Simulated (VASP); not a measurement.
OSZICAR of a VASP run on Ru$_{16}$O:

OSZICAR:
```
       N       E                     dE             d eps       ncg     rms          rms(c)
DAV:   1    -0.146059120674E+03   -0.14606E+03   -0.70425E-03  1840   0.325E-01    0.330E-01
DAV:   2    -0.146411331799E+03   -0.35221E+00   -0.15117E+00  1984   0.499E+00    0.442E+00
DAV:   3    -0.146054283743E+03    0.35705E+00   -0.11515E+00  2184   0.465E+00    0.320E-01
DAV:   4    -0.146057452805E+03   -0.31691E-02   -0.40234E-02  1616   0.493E-01    0.131E-01
DAV:   5    -0.146057440348E+03    0.12457E-04   -0.32586E-03  1664   0.240E-01    0.799E-02
DAV:   6    -0.146057355925E+03    0.84423E-04   -0.65938E-04  1648   0.118E-01    0.292E-02
DAV:   7    -0.146057347925E+03    0.79996E-05   -0.53547E-05  1568   0.304E-02    0.154E-02
DAV:   8    -0.146057345867E+03    0.20587E-05   -0.77062E-06  1328   0.108E-02    0.100E-02
DAV:   9    -0.146057345453E+03    0.41416E-06   -0.16055E-06   832   0.602E-03
   1 F= -.14605735E+03 E0= -.14605985E+03  d E =0.750893E-02
```

Which electronic solver shows in the log?

It is blocked Davidson (ALGO = Normal, or the opening steps of other solvers). The INCAR had ALGO = Normal.

Can the final energy be trusted as converged?

The run converged. It stopped with EDIFF = 1E-6, NELM = 100 (PBE GGA, plane waves, VASP's PBE PAW potentials (set 64)).

The cell is a thin slab with vacuum, built from Ru (hcp): (001) face, O adsorbed.
